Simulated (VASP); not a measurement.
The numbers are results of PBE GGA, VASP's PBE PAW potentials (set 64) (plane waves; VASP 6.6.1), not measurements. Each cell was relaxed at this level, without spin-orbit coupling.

Question: Which of these comes out without a gap?
(A) SiO2, P4_12_12 (92)
(B) Na2S, Fm-3m (225)
(C) Zn, P6_3/mmc (194)
(D) CaSe, Fm-3m (225)

Answer: C, Zn, P6_3/mmc (194). The others have gaps of 5.54 eV (SiO2, P4_12_12 (92)), 2.47 eV (Na2S, Fm-3m (225)), 2.08 eV (CaSe, Fm-3m (225)).
